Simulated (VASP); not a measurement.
Calculation: PBE GGA, VASP's PBE PAW potentials (set 64) (plane waves; VASP).

A VASP calculation is set up with these files.

INCAR:
```
# general
SYSTEM =Pm
PREC   =Accurate
ENCUT  =300   # plane-wave cut-off (eV)
LREAL  =.FALSE.   # projection in real space or not
LASPH  =.TRUE.   # aspherical one-centre terms

# electronic loop
EDIFF  =1E-01   # SCF stop (eV)
NELM   =100   # most electronic steps
ALGO   =Normal   # blocked Davidson
LMAXMIX=6

# smearing
ISMEAR =0   # Gaussian
SIGMA  =0.2   # width (eV)

# functional
GGA    =PE

# spin
ISPIN  =2
MAGMOM =4.0 4.0 4.0 4.0 4.0 4.0

# ions
ISIF   =2   # forces and stress, cell fixed

# output
LWAVE  =.FALSE.
LCHARG =.FALSE.
LORBIT =11   # lm-projected

# other
LDIPOL =.TRUE.
IDIPOL =3
DIPOL  =0.5 0.5 0.5
```

File KPOINTS:
```
kpoints
0
Gamma
5 3 1
```

### POSCAR
```
Pm
1
    3.6290010000     0.0000000000     0.0000000000
   -1.8145000000     6.6778130000     0.0000000000
    0.0000000000     0.0000000000    22.0081000000
Pm
6
Direct
  0.6831040000   0.1479060000   0.3927900000
  1.0067530000   0.6408250000   0.3608140000
  0.1145820000   0.9004350000   0.5088350000
  0.3925820000   0.4350060000   0.4869350000
  0.5327990000   0.7015470000   0.6394760000
  0.7799790000   0.1938750000   0.6111510000
```

POTCAR, in this order: Pm (PBE.64 set). Program: vasp_std.

The resulting files:

### OSZICAR
```
       N       E                     dE             d eps       ncg     rms          rms(c)
DAV:   1     0.115639235287E+04    0.11564E+04   -0.26240E+04  2168   0.924E+02
DAV:   2     0.321002033181E+03   -0.83539E+03   -0.80449E+03  2570   0.315E+02
DAV:   3     0.421389889483E+01   -0.31679E+03   -0.30418E+03  2720   0.182E+02
DAV:   4    -0.355055064379E+02   -0.39719E+02   -0.38110E+02  3812   0.791E+01
DAV:   5    -0.405047419938E+02   -0.49992E+01   -0.48831E+01  3872   0.311E+01    0.761E+01
DAV:   6    -0.413009934905E+03   -0.37251E+03   -0.20759E+03  3088   0.282E+02    0.212E+02
DAV:   7    -0.825600707400E+02    0.33045E+03   -0.90985E+02  2672   0.192E+02    0.137E+02
DAV:   8    -0.114122657169E+03   -0.31563E+02   -0.18684E+03  3760   0.129E+02    0.966E+01
DAV:   9    -0.127600539530E+03   -0.13478E+02   -0.14070E+03  3198   0.153E+02    0.135E+02
DAV:  10    -0.717615441668E+02    0.55839E+02   -0.41160E+02  3024   0.128E+02    0.972E+01
DAV:  11    -0.516195700040E+02    0.20142E+02   -0.22975E+02  3536   0.750E+01    0.826E+01
DAV:  12    -0.451206652066E+02    0.64989E+01   -0.30877E+01  4032   0.201E+01    0.704E+01
DAV:  13    -0.704030480842E+02   -0.25282E+02   -0.10596E+02  3672   0.461E+01    0.113E+02
DAV:  14    -0.539740564643E+02    0.16429E+02   -0.18297E+02  3664   0.562E+01    0.669E+01
DAV:  15    -0.589784497080E+02   -0.50044E+01   -0.71995E+01  3920   0.421E+01    0.858E+01
DAV:  16    -0.546157376860E+02    0.43627E+01   -0.32109E+01  3616   0.330E+01    0.731E+01
DAV:  17    -0.495188995496E+02    0.50968E+01   -0.77354E+01  3776   0.336E+01    0.807E+01
DAV:  18    -0.418249263765E+02    0.76940E+01   -0.41473E+01  3712   0.213E+01    0.658E+01
DAV:  19    -0.435327447244E+02   -0.17078E+01   -0.14587E+01  3200   0.139E+01    0.692E+01
DAV:  20    -0.408460381769E+02    0.26867E+01   -0.86697E+00  3344   0.105E+01    0.628E+01
DAV:  21    -0.449544788897E+02   -0.41084E+01   -0.10516E+01  3496   0.991E+00    0.759E+01
DAV:  22    -0.397411832314E+02    0.52133E+01   -0.96061E+00  3512   0.145E+01    0.534E+01
DAV:  23    -0.398784525754E+02   -0.13727E+00   -0.13057E+01  3296   0.147E+01    0.685E+01
DAV:  24    -0.403252827370E+02   -0.44683E+00   -0.42320E+00  3096   0.627E+00    0.679E+01
DAV:  25    -0.409700222853E+02   -0.64474E+00   -0.12980E+01  3072   0.107E+01    0.562E+01
DAV:  26    -0.389275280897E+02    0.20425E+01   -0.11333E+01  3104   0.119E+01    0.190E+01
DAV:  27    -0.397628433624E+02   -0.83532E+00   -0.60624E+00  2944   0.724E+00    0.241E+01
DAV:  28    -0.400805672852E+02   -0.31772E+00   -0.33346E+00  2758   0.790E+00    0.241E+01
DAV:  29    -0.402452611266E+02   -0.16469E+00   -0.10833E+00  2632   0.388E+00    0.238E+01
DAV:  30    -0.401191975604E+02    0.12606E+00   -0.50976E-01  2016   0.280E+00    0.244E+01
DAV:  31    -0.401542350534E+02   -0.35037E-01   -0.43867E-01  1920   0.242E+00
   1 F= -.40154235E+02 E0= -.39702686E+02  d E =-.903098E+00  mag=    23.3623
```

### OUTCAR
```
------------------------ aborting loop because EDIFF is reached ----------------------------------------
  FORCE on cell =-STRESS in cart. coord.  units (eV):
  Direction    XX          YY          ZZ          XY          YZ          ZX
  --------------------------------------------------------------------------------------
  Total     -125.1561221   -128.2420560   -122.3220973      0.2602850      1.3281051     -1.3229469
  in kB     -375.9748449   -385.2451348   -367.4613018      0.7819083      3.9896900     -3.9741945
  external PRESSURE =    -376.2270938 kB  Pullay stress =       0.0000000 kB
  volume of cell :      533.34
      direct lattice vectors                 reciprocal lattice vectors
     3.629001000  0.000000000  0.000000000     0.275557929  0.074874792  0.000000000
    -1.814500000  6.677813000  0.000000000     0.000000000  0.149749626  0.000000000
     0.000000000  0.000000000 22.008100000     0.000000000  0.000000000  0.045437816
 POSITION                                       TOTAL-FORCE (eV/Angst)
 -----------------------------------------------------------------------------------
      2.21061      0.98769      8.64456         0.156277      0.195181      0.201205
     -1.13827      4.27931      7.94083         0.024988      0.054241      0.599119
     -1.21802      6.01294     11.19849        -0.059233     -0.729504     -0.202518
      0.63536      2.90489     10.71651        -0.070902      0.625892      0.372259
      0.66057      4.68480     14.07365        -0.032489     -0.603525     -0.354131
      2.47876      1.29466     13.45027        -0.018641      0.457715     -0.615934
 -----------------------------------------------------------------------------------
    total drift:                               -0.086988      0.161356      0.113270
  FREE ENERGIE OF THE ION-ELECTRON SYSTEM (eV)
  ---------------------------------------------------
  free  energy   TOTEN  =       -40.1542350534 eV

  energy  without entropy=      -39.2511370363  energy(sigma->0) =      -39.70268604

 total charge

# of ion       s       p       d       f       tot
--------------------------------------------------
    1        2.036   5.522   0.603   3.885  12.046
    2        2.043   5.532   0.544   4.307  12.425
    3        2.046   5.528   0.574   4.045  12.192
    4        2.047   5.529   0.626   4.999  13.201
    5        2.043   5.525   0.475   4.280  12.323
    6        2.040   5.529   0.522   3.553  11.644
--------------------------------------------------
tot         12.255  33.164   3.344  25.069  73.832

 magnetization (x)

# of ion       s       p       d       f       tot
--------------------------------------------------
    1        0.011   0.012   0.149   2.951   3.123
    2        0.005   0.004   0.224   4.284   4.517
    3       -0.008   0.009   0.146   4.020   4.168
    4       -0.005   0.009   0.141   4.961   5.106
    5       -0.005  -0.007   0.119   4.264   4.371
    6       -0.008  -0.007   0.099   3.535   3.619
--------------------------------------------------
tot         -0.010   0.020   0.878  24.014  24.903
```
(Selected blocks of OUTCAR.)

The loose EDIFF of 0.1 eV stopped the loop before the density had settled, so the energy, moments and forces are not converged, and the magnetic state may not be the lowest. The stress along the vacuum should be near zero, so the large, nearly isotropic stress printed here is mostly a numerical artefact. The cell holds a wide vacuum, so values per volume refer to the whole cell.

The cell is a sheet with vacuum, built from a generated structure. VASP warned that the highest band is occupied, so more bands are needed.
